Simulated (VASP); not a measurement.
A (110) film of BAs (zinc blende), modelled as a bulk cell without vacuum, under uniaxial in-plane strain along [001]. The other in-plane axis is held, normal axis and ions are relaxed with PBEsol. Gaps from mBJ with SOC in VASP (PAW), over mesh and path in the film cell's folded zone.

| strain (%) | gap (eV) |
|---|---|
| -1 | 1.514 |
| +1 | 1.624 |

Question: Take the line through the two rows and predict the gap at -2 %.

Answer: The slope is 0.055 eV per cent, which gives 1.569 + (0.055)(-2) = 1.46 eV. The run gave 1.34 eV, -0.12 eV from the line, so the dependence isn't linear over this range; another valley or band may have taken over.

The compound is BAs in the zinc blende structure.
